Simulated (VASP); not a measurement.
Level of theory: PBE GGA, VASP's PBE PAW potentials (set 64) (plane waves; VASP 6.6.1).

VASP ran on this input.

KPOINTS:
```
Automatic mesh
0
Gamma
5 5 1
```

INCAR:
```
SYSTEM = TiN on Cu
PREC = Normal
ENCUT = 450
EDIFF = 1E-6
NELM = 100
ALGO = Normal
LREAL = Auto
LASPH = .TRUE.
ISMEAR = 1
SIGMA = 0.1
GGA = PE
LMAXMIX = 4
LWAVE = .FALSE.
LCHARG = .FALSE.
NELMIN = 4
LDIPOL = .TRUE.
IDIPOL = 3
DIPOL = 0.5 0.5 0.5
SYMPREC = 1E-4
LVHAR = .TRUE.
LORBIT = 11
```

POSCAR:
```
TiN on Cu
1.0
  5.1929180000   0.0000000000   0.0000000000
 -2.5964590000   4.4971990000   0.0000000000
  0.0000000000   0.0000000000  29.4726160000
Cu N Ti
16 9 9
Cart
  0.0002355352   0.0015447159   7.5069164342
  0.0000025965   1.4990648343   9.5811972886
  1.2959482288   0.7508237788  11.6572133757
  5.1914958698   0.0018474588  13.7354682940
 -1.2970095044   2.2476231626   7.5069164342
 -1.2979003404   3.7479452639   9.5837388007
  0.0000203362   2.9955162189  11.6572133757
 -1.2959184887   2.2489073715  13.7354682940
  0.0000000000   4.4971990000   7.5060287279
  2.5965416076   1.4986415574   9.5837388007
  3.8969416456   0.7508634994  11.6572133757
  0.0000000000   4.4971990000  13.5974008830
  1.2967739692   2.2480311215   7.5069164342
  1.2978255229   3.7478066810   9.5837388007
  2.5964564035   2.9981341657  11.6545467906
  1.2973406189   2.2464441697  13.7354682940
  1.7308759884   1.4991029975  21.7847389030
  0.0000025965   1.4990648343  19.4755158141
  0.8658388994   2.9982472739  17.0472153694
  4.3275117579   0.0000653938  21.7847389030
  0.0000000000   4.4971990000  19.4737453940
  3.4616697978   1.4993143605  17.0472153694
 -0.8654697463   2.9980306087  21.7847389030
  2.5964564035   2.9981341657  19.4751938140
 -1.7310496964   4.4968363652  17.0472153694
  0.8656826175   2.9978944416  21.0101034700
  1.7309267437   1.4994020887  18.2695789938
  0.0000025965   1.4990648343  15.9303868580
  3.4620534999   1.4993554334  21.0101034700
  1.7312864013   4.4970708928  18.2695789938
  0.0000000000   4.4971990000  16.0361960546
 -1.7312771182   4.4971481254  21.0101034700
 -0.8657541442   2.9979250181  18.2695789938
  2.5964564035   2.9981341657  15.9343961005
```

POTCAR, in this order: Cu N Ti (PBE.64 set). Program: vasp_std. Read from the step before: WAVECAR.

Output of the run:

File OUTCAR:
```
 ion  position               nearest neighbor table
   1  0.000  0.000  0.255-   2 2.56   6 2.56  14 2.56   5 2.59  13 2.59   9 2.60   9 2.60  13 2.60
                             5 2.60
   2  0.167  0.333  0.325-  13 2.56   1 2.56   5 2.56   3 2.56  11 2.56   7 2.56  10 2.60  14 2.60
                             6 2.60  10 2.60   6 2.60  14 2.60
   3  0.333  0.167  0.396-  12 2.45   2 2.56   6 2.56  10 2.56  16 2.56   4 2.56  11 2.59   7 2.59
                            15 2.60  15 2.60  11 2.60   7 2.60
   4  1.000  0.000  0.466-  11 2.56   3 2.56  15 2.57  16 2.59   8 2.59  12 2.60   8 2.60  16 2.60
                            12 2.60  28 2.66  34 2.66
   5  0.000  0.500  0.255-   2 2.56  10 2.56   6 2.56  13 2.59   1 2.59   9 2.60   9 2.60  13 2.60
                             1 2.60
   6  0.167  0.833  0.325-  15 2.56   3 2.56   7 2.56   1 2.56   9 2.56   5 2.56  14 2.60  10 2.60
                             2 2.60   2 2.60  14 2.60  10 2.60
   7  0.333  0.666  0.396-  12 2.45   2 2.56  14 2.56   6 2.56   8 2.56  16 2.56  11 2.59   3 2.59
                            15 2.60  15 2.60   3 2.60  11 2.60
   8  0.000  0.500  0.466-   7 2.56  11 2.56  15 2.57  16 2.59   4 2.59  12 2.60  16 2.60   4 2.60
                            12 2.60  28 2.66  34 2.66
   9  0.500  0.000  0.255-   6 2.56  10 2.56  14 2.56   1 2.60   5 2.60  13 2.60   1 2.60  13 2.60
                             5 2.60
  10  0.667  0.333  0.325-  15 2.56  11 2.56   3 2.56   5 2.56   9 2.56  13 2.56   6 2.60  14 2.60
                             2 2.60   2 2.60  14 2.60   6 2.60
  11  0.834  0.167  0.396-  12 2.45   2 2.56  10 2.56  14 2.56   4 2.56   8 2.56   3 2.59   7 2.59
                            15 2.60  15 2.60   3 2.60   7 2.60
  12  0.500  0.000  0.461-  31 2.44  11 2.45   7 2.45   3 2.45   4 2.60  16 2.60   8 2.60   4 2.60
                             8 2.60  16 2.60
...
```

### OSZICAR
```
       N       E                     dE             d eps       ncg     rms          rms(c)
DAV:   1    -0.225024855827E+03   -0.22502E+03   -0.36923E-02  2960   0.294E+00    0.444E-01
DAV:   2    -0.226276926435E+03   -0.12521E+01   -0.29192E+00  2568   0.287E+01    0.511E+00
DAV:   3    -0.225008127493E+03    0.12688E+01   -0.24163E+00  2520   0.213E+01    0.364E-01
DAV:   4    -0.225010142009E+03   -0.20145E-02   -0.55040E-02  2560   0.230E+00    0.116E-01
DAV:   5    -0.225010649505E+03   -0.50750E-03   -0.70166E-03  2480   0.853E-01    0.115E-01
DAV:   6    -0.225010602710E+03    0.46795E-04   -0.33539E-03  1760   0.489E-01    0.676E-02
DAV:   7    -0.225010398578E+03    0.20413E-03   -0.42963E-04  2832   0.220E-01    0.340E-02
DAV:   8    -0.225010382087E+03    0.16491E-04   -0.19813E-04  2256   0.106E-01    0.182E-02
DAV:   9    -0.225010385526E+03   -0.34392E-05   -0.66527E-05  2176   0.756E-02    0.173E-02
DAV:  10    -0.225010383782E+03    0.17439E-05   -0.14588E-05  2096   0.361E-02    0.121E-02
DAV:  11    -0.225010378946E+03    0.48362E-05   -0.14090E-05  2128   0.497E-02    0.722E-03
DAV:  12    -0.225010378625E+03    0.32100E-06   -0.78745E-06  1912   0.287E-02
   1 F= -.22501038E+03 E0= -.22501106E+03  d E =0.204226E-02
```

OUTCAR:
```
------------------------ aborting loop because EDIFF is reached ----------------------------------------
  FORCE on cell =-STRESS in cart. coord.  units (eV):
  Direction    XX          YY          ZZ          XY          YZ          ZX
  --------------------------------------------------------------------------------------
  Total        3.4953751      3.4953752      6.5275556     -0.0000051      0.0000000      0.0000000
  in kB        8.1363967      8.1363970     15.1945873     -0.0000118      0.0000000      0.0000000
  external PRESSURE =      10.4891270 kB  Pullay stress =       0.0000000 kB
  volume of cell :      688.29
      direct lattice vectors                 reciprocal lattice vectors
     5.192918000  0.000000000  0.000000000     0.192569958  0.111180315  0.000000000
    -2.596459000  4.497199000  0.000000000     0.000000000  0.222360629  0.000000000
     0.000000000  0.000000000 29.472616000     0.000000000  0.000000000  0.033929801
 POSITION                                       TOTAL-FORCE (eV/Angst)
 -----------------------------------------------------------------------------------
      0.00024      0.00154      7.50692         0.004386      0.009250      0.077998
      0.00000      1.49906      9.58120         0.000000     -0.000000     -0.048424
      1.29595      0.75082     11.65721        -0.151433      0.089498     -0.355500
      5.19150      0.00185     13.73547        -0.021038      0.003877      0.003798
     -1.29701      2.24762      7.50692         0.005818     -0.008423      0.077998
     -1.29790      3.74795      9.58374         0.000938      0.002922     -0.019440
      0.00002      2.99552     11.65721        -0.001791     -0.175894     -0.355500
     -1.29592      2.24891     13.73547         0.013877      0.016281      0.003798
      2.59646      0.00000      7.50603         0.000000     -0.000000      0.087711
      2.59654      1.49864      9.58374         0.002061     -0.002273     -0.019440
      3.89694      0.75086     11.65721         0.153224      0.086396     -0.355500
      2.59646      0.00000     13.59740         0.000000     -0.000000      0.164538
      1.29677      2.24803      7.50692        -0.010203     -0.000827      0.077998
      1.29783      3.74781      9.58374        -0.002999     -0.000648     -0.019440
      2.59646      2.99813     11.65455         0.000000     -0.000000     -0.208060
      1.29734      2.24644     13.73547         0.007161     -0.020158      0.003798
      1.73088      1.49910     21.78474         0.003040     -0.004369      0.575252
      0.00000      1.49906     19.47552         0.000000     -0.000000     -0.677528
      0.86584      2.99825     17.04722         0.090289     -0.169296      0.242355
      4.32751      0.00007     21.78474        -0.005304     -0.000448      0.575252
      2.59646      0.00000     19.47375         0.000000     -0.000000     -0.542027
      3.46167      1.49931     17.04722         0.101471      0.162840      0.242355
     -0.86547      2.99803     21.78474         0.002264      0.004818      0.575252
      2.59646      2.99813     19.47519         0.000000     -0.000000     -0.664900
     -1.73105      4.49684     17.04722        -0.191759      0.006456      0.242355
      0.86568      2.99789     21.01010        -0.010039      0.017429     -0.702023
      1.73093      1.49940     18.26958        -0.074674      0.105670      1.742303
      0.00000      1.49906     15.93039         0.000000     -0.000000     -0.413434
      3.46205      1.49936     21.01010        -0.010074     -0.017409     -0.702023
      1.73129      4.49707     18.26958         0.128850      0.011834      1.742303
      2.59646      0.00000     16.03620         0.000000     -0.000000     -1.977476
     -1.73128      4.49715     21.01010         0.020113     -0.000020     -0.702023
     -0.86575      2.99793     18.26958        -0.054176     -0.117504      1.742303
      2.59646      2.99813     15.93440         0.000000     -0.000000     -0.414630
 -----------------------------------------------------------------------------------
    total drift:                               -0.000009      0.000036     -0.006811
  FREE ENERGIE OF THE ION-ELECTRON SYSTEM (eV)
  ---------------------------------------------------
  free  energy   TOTEN  =      -225.0103786249 eV

  energy  without entropy=     -225.0124208847  energy(sigma->0) =     -225.01105938

 total charge

# of ion       s       p       d       tot
------------------------------------------
    1        0.445   0.272   9.189   9.905
    2        0.430   0.366   9.172   9.968
    3        0.449   0.373   9.171   9.993
    4        0.464   0.378   9.140   9.983
    5        0.445   0.272   9.189   9.905
    6        0.437   0.353   9.184   9.974
    7        0.449   0.373   9.171   9.993
    8        0.464   0.378   9.140   9.983
    9        0.439   0.277   9.183   9.899
   10        0.437   0.353   9.184   9.974
   11        0.449   0.373   9.171   9.993
   12        0.455   0.377   9.172  10.004
   13        0.445   0.272   9.189   9.905
   14        0.437   0.353   9.184   9.974
   15        0.446   0.362   9.171   9.980
   16        0.464   0.378   9.140   9.983
   17        1.304   2.425   0.000   3.729
   18        1.260   2.417   0.000   3.677
   19        1.267   2.491   0.000   3.758
   20        1.304   2.425   0.000   3.729
   21        1.260   2.419   0.000   3.679
   22        1.267   2.491   0.000   3.758
   23        1.304   2.425   0.000   3.729
   24        1.260   2.417   0.000   3.677
   25        1.267   2.491   0.000   3.758
   26        0.568   0.968   2.871   4.407
   27        0.493   0.897   2.757   4.148
   28        0.488   0.801   2.700   3.989
   29        0.568   0.968   2.871   4.407
   30        0.493   0.897   2.757   4.148
   31        0.507   0.828   2.812   4.146
   32        0.568   0.968   2.871   4.407
   33        0.493   0.897   2.757   4.148
   34        0.489   0.804   2.701   3.994
--------------------------------------------------
tot         23.319  35.541 171.846 230.707
```
(Selected blocks of OUTCAR.)

This is a single-point run: the electronic steps converged, but the atoms were held fixed and are not relaxed, with forces up to 1.98 eV/Å.  At this cut-off the stress carries a Pulay error, which pulls relaxed volumes low.

The cell is a slab of TiN(111) on Cu(111) with vacuum, the two strained onto one in-plane lattice.
